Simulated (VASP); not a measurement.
OSZICAR of a VASP run on CrC$_{31}$Si$_{31}$:

**OSZICAR**
```
...
RMM:   4    -0.468093370194E+03    0.19581E-02   -0.73589E-03   339   0.228E-01    0.576E-01
RMM:   5    -0.468092234041E+03    0.11362E-02   -0.27338E-03   370   0.117E-01    0.206E-01
RMM:   6    -0.468092178064E+03    0.55977E-04   -0.17232E-03   329   0.871E-02    0.718E-02
RMM:   7    -0.468092225572E+03   -0.47507E-04   -0.39463E-04   364   0.432E-02    0.809E-02
RMM:   8    -0.468092212954E+03    0.12618E-04   -0.72543E-05   285   0.189E-02    0.352E-02
RMM:   9    -0.468092214945E+03   -0.19915E-05   -0.70140E-05   293   0.152E-02
   6 F= -.46809221E+03 E0= -.46806466E+03  d E =-.379924E-01
       N       E                     dE             d eps       ncg     rms          rms(c)
DAV:   1    -0.468092234957E+03   -0.22003E-04   -0.72681E-03   384   0.303E-01    0.306E-02
RMM:   2    -0.468092288643E+03   -0.53687E-04   -0.44517E-04   327   0.503E-02    0.625E-02
RMM:   3    -0.468092281732E+03    0.69113E-05   -0.10232E-04   234   0.213E-02    0.317E-02
RMM:   4    -0.468092278767E+03    0.29646E-05   -0.15657E-05   201   0.104E-02
   7 F= -.46809228E+03 E0= -.46806473E+03  d E =-.380562E-01
       N       E                     dE             d eps       ncg     rms          rms(c)
DAV:   1    -0.468080860977E+03    0.11421E-01   -0.34282E+00   356   0.707E+00    0.657E-01
RMM:   2    -0.468110709018E+03   -0.29848E-01   -0.26134E-01   329   0.108E+00    0.141E+00
RMM:   3    -0.468109154420E+03    0.15546E-02   -0.60305E-02   333   0.427E-01    0.743E-01
RMM:   4    -0.468107794953E+03    0.13595E-02   -0.61301E-03   347   0.200E-01    0.538E-01
RMM:   5    -0.468106736762E+03    0.10582E-02   -0.19478E-03   350   0.943E-02    0.200E-01
RMM:   6    -0.468106607649E+03    0.12911E-03   -0.11734E-03   330   0.699E-02    0.710E-02
RMM:   7    -0.468106625877E+03   -0.18228E-04   -0.34380E-04   351   0.372E-02    0.561E-02
RMM:   8    -0.468106627815E+03   -0.19382E-05   -0.70277E-05   271   0.169E-02
   8 F= -.46810663E+03 E0= -.46807918E+03  d E =-.143490E-01
       N       E                     dE             d eps       ncg     rms          rms(c)
DAV:   1    -0.468106580502E+03    0.45375E-04   -0.10932E-02   400   0.398E-01    0.403E-02
RMM:   2    -0.468106661952E+03   -0.81450E-04   -0.82298E-04   325   0.613E-02    0.568E-02
RMM:   3    -0.468106678420E+03   -0.16467E-04   -0.17464E-04   240   0.224E-02    0.515E-02
RMM:   4    -0.468106672775E+03    0.56442E-05   -0.27827E-05   207   0.132E-02
   9 F= -.46810667E+03 E0= -.46807927E+03  d E =-.143940E-01
       N       E                     dE             d eps       ncg     rms          rms(c)
DAV:   1    -0.468095420437E+03    0.11258E-01   -0.13888E+00   390   0.477E+00    0.418E-01
RMM:   2    -0.468113806224E+03   -0.18386E-01   -0.14831E-01   327   0.748E-01    0.101E+00
RMM:   3    -0.468111927680E+03    0.18785E-02   -0.34001E-02   328   0.292E-01    0.368E-01
RMM:   4    -0.468111528151E+03    0.39953E-03   -0.23747E-03   359   0.112E-01    0.192E-01
RMM:   5    -0.468111502599E+03    0.25553E-04   -0.63141E-04   381   0.485E-02    0.179E-01
RMM:   6    -0.468111344324E+03    0.15827E-03   -0.42072E-04   335   0.415E-02    0.448E-02
RMM:   7    -0.468111350971E+03   -0.66465E-05   -0.10831E-04   324   0.215E-02    0.193E-02
RMM:   8    -0.468111351192E+03   -0.22153E-06   -0.17151E-05   200   0.946E-03
  10 F= -.46811135E+03 E0= -.46808399E+03  d E =-.467842E-02
       N       E                     dE             d eps       ncg     rms          rms(c)
DAV:   1    -0.468111311252E+03    0.39719E-04   -0.50169E-03   424   0.287E-01    0.295E-02
RMM:   2    -0.468111380706E+03   -0.69454E-04   -0.52923E-04   309   0.446E-02    0.683E-02
RMM:   3    -0.468111374019E+03    0.66873E-05   -0.12702E-04   215   0.184E-02    0.367E-02
RMM:   4    -0.468111370279E+03    0.37401E-05   -0.95236E-06   196   0.840E-03
  11 F= -.46811137E+03 E0= -.46808400E+03  d E =-.469750E-02
       N       E                     dE             d eps       ncg     rms          rms(c)
DAV:   1    -0.468103718845E+03    0.76552E-02   -0.70556E-01   398   0.346E+00    0.343E-01
RMM:   2    -0.468120820925E+03   -0.17102E-01   -0.94447E-02   327   0.574E-01    0.130E+00
RMM:   3    -0.468113276001E+03    0.75449E-02   -0.23130E-02   327   0.249E-01    0.215E-01
RMM:   4    -0.468113505684E+03   -0.22968E-03   -0.14298E-03   361   0.761E-02    0.179E-01
RMM:   5    -0.468113449295E+03    0.56389E-04   -0.28037E-04   350   0.315E-02    0.109E-01
RMM:   6    -0.468113384200E+03    0.65095E-04   -0.17335E-04   321   0.251E-02    0.386E-02
RMM:   7    -0.468113385980E+03   -0.17806E-05   -0.54634E-05   252   0.145E-02
  12 F= -.46811339E+03 E0= -.46808600E+03  d E =-.201570E-02
       N       E                     dE             d eps       ncg     rms          rms(c)
DAV:   1    -0.468110909656E+03    0.24745E-02   -0.19754E-01   422   0.183E+00    0.185E-01
RMM:   2    -0.468115684221E+03   -0.47746E-02   -0.26332E-02   327   0.301E-01    0.701E-01
RMM:   3    -0.468113608583E+03    0.20756E-02   -0.65302E-03   327   0.132E-01    0.122E-01
RMM:   4    -0.468113672710E+03   -0.64127E-04   -0.40456E-04   353   0.410E-02    0.988E-02
RMM:   5    -0.468113653554E+03    0.19156E-04   -0.72161E-05   249   0.169E-02    0.562E-02
RMM:   6    -0.468113637468E+03    0.16086E-04   -0.51282E-05   223   0.140E-02    0.172E-02
RMM:   7    -0.468113637794E+03   -0.32657E-06   -0.14568E-05   203   0.796E-03
  13 F= -.46811364E+03 E0= -.46808633E+03  d E =-.226752E-02
       N       E                     dE             d eps       ncg     rms          rms(c)
DAV:   1    -0.468102960332E+03    0.10677E-01   -0.74227E-01   430   0.356E+00    0.379E-01
RMM:   2    -0.468123815725E+03   -0.20855E-01   -0.11554E-01   326   0.590E-01    0.145E+00
RMM:   3    -0.468114958932E+03    0.88568E-02   -0.28722E-02   327   0.262E-01    0.222E-01
RMM:   4    -0.468115297449E+03   -0.33852E-03   -0.15189E-03   372   0.763E-02    0.164E-01
RMM:   5    -0.468115262308E+03    0.35141E-04   -0.31786E-04   311   0.304E-02    0.116E-01
RMM:   6    -0.468115197045E+03    0.65264E-04   -0.14015E-04   292   0.213E-02    0.494E-02
RMM:   7    -0.468115191449E+03    0.55954E-05   -0.58455E-05   227   0.143E-02
  14 F= -.46811519E+03 E0= -.46808797E+03  d E =-.155365E-02
       N       E                     dE             d eps       ncg     rms          rms(c)
DAV:   1    -0.468101470722E+03    0.13726E-01   -0.86761E-01   422   0.385E+00    0.414E-01
RMM:   2    -0.468126474094E+03   -0.25003E-01   -0.13564E-01   326   0.640E-01    0.160E+00
RMM:   3    -0.468115438044E+03    0.11036E-01   -0.33906E-02   327   0.287E-01    0.240E-01
RMM:   4    -0.468115857488E+03   -0.41944E-03   -0.18223E-03   373   0.828E-02    0.176E-01
RMM:   5    -0.468115821679E+03    0.35808E-04   -0.39289E-04   331   0.330E-02    0.127E-01
RMM:   6    -0.468115749745E+03    0.71934E-04   -0.15356E-04   303   0.222E-02    0.579E-02
RMM:   7    -0.468115741628E+03    0.81172E-05   -0.78043E-05   249   0.162E-02
  15 F= -.46811574E+03 E0= -.46808861E+03  d E =-.210383E-02
       N       E                     dE             d eps       ncg     rms          rms(c)
DAV:   1    -0.468098490269E+03    0.17259E-01   -0.11003E+00   438   0.433E+00    0.460E-01
RMM:   2    -0.468124824322E+03   -0.26334E-01   -0.17042E-01   326   0.691E-01    0.149E+00
RMM:   3    -0.468117286545E+03    0.75378E-02   -0.41597E-02   327   0.297E-01    0.355E-01
RMM:   4    -0.468117497294E+03   -0.21075E-03   -0.22387E-03   365   0.972E-02    0.254E-01
RMM:   5    -0.468117356305E+03    0.14099E-03   -0.53948E-04   345   0.402E-02    0.146E-01
RMM:   6    -0.468117282389E+03    0.73916E-04   -0.19447E-04   305   0.244E-02    0.757E-02
RMM:   7    -0.468117263354E+03    0.19035E-04   -0.12203E-04   271   0.198E-02    0.179E-02
RMM:   8    -0.468117265088E+03   -0.17338E-05   -0.16786E-05   203   0.760E-03
  16 F= -.46811727E+03 E0= -.46809025E+03  d E =-.152346E-02
       N       E                     dE             d eps       ncg     rms          rms(c)
DAV:   1    -0.468107522882E+03    0.97405E-02   -0.59099E-01   438   0.317E+00    0.330E-01
RMM:   2    -0.468121095602E+03   -0.13573E-01   -0.90279E-02   327   0.502E-01    0.105E+00
RMM:   3    -0.468117679001E+03    0.34166E-02   -0.22080E-02   327   0.213E-01    0.270E-01
RMM:   4    -0.468117725679E+03   -0.46678E-04   -0.11531E-03   354   0.713E-02    0.182E-01
RMM:   5    -0.468117652137E+03    0.73542E-04   -0.26302E-04   307   0.291E-02    0.106E-01
RMM:   6    -0.468117606922E+03    0.45215E-04   -0.11707E-04   263   0.193E-02    0.472E-02
RMM:   7    -0.468117601520E+03    0.54015E-05   -0.50404E-05   216   0.131E-02
  17 F= -.46811760E+03 E0= -.46809067E+03  d E =-.185989E-02
       N       E                     dE             d eps       ncg     rms          rms(c)
DAV:   1    -0.468101468926E+03    0.16138E-01   -0.10575E+00   430   0.423E+00    0.432E-01
RMM:   2    -0.468127269417E+03   -0.25800E-01   -0.15806E-01   326   0.686E-01    0.149E+00
RMM:   3    -0.468118552234E+03    0.87172E-02   -0.38500E-02   327   0.293E-01    0.289E-01
RMM:   4    -0.468118788913E+03   -0.23668E-03   -0.20979E-03   375   0.894E-02    0.199E-01
RMM:   5    -0.468118733454E+03    0.55459E-04   -0.45207E-04   345   0.349E-02    0.141E-01
RMM:   6    -0.468118653989E+03    0.79465E-04   -0.16975E-04   301   0.236E-02    0.671E-02
RMM:   7    -0.468118643801E+03    0.10189E-04   -0.97920E-05   265   0.183E-02    0.376E-02
RMM:   8    -0.468118640581E+03    0.32197E-05   -0.15733E-05   202   0.814E-03
  18 F= -.46811864E+03 E0= -.46809177E+03  d E =-.103906E-02
```

Problem. Which electronic solver shows in the log?

Solution. Both blocked Davidson (DAV) and RMM-DIIS (RMM) show: each full ionic step here opens with a Davidson iteration and goes on with RMM-DIIS. The INCAR had ALGO = Fast.

Problem. How was spin treated?

Solution. Without spin polarisation: there is no mag entry.

Problem. Can the final energy be trusted as converged?

Solution. The calculation finished and met its thresholds. It stopped with EDIFF = 1E-5, NELM = 100, NSW = 70 and EDIFFG = -0.03 after 18 ionic steps (PBE GGA, plane waves, VASP's PBE PAW potentials (set 64)).  The supercell is sampled at Γ alone, which is coarse: total energies, pressure and levels can be off, energies of defects by several tenths of an eV.

The cell is a supercell with a defect, built from SiC (zinc blende): Cr_Si-vac_C. The run is not spin-polarised, so no magnetic state was tried. The run is not spin-polarised, so no state with unpaired spins was tried.
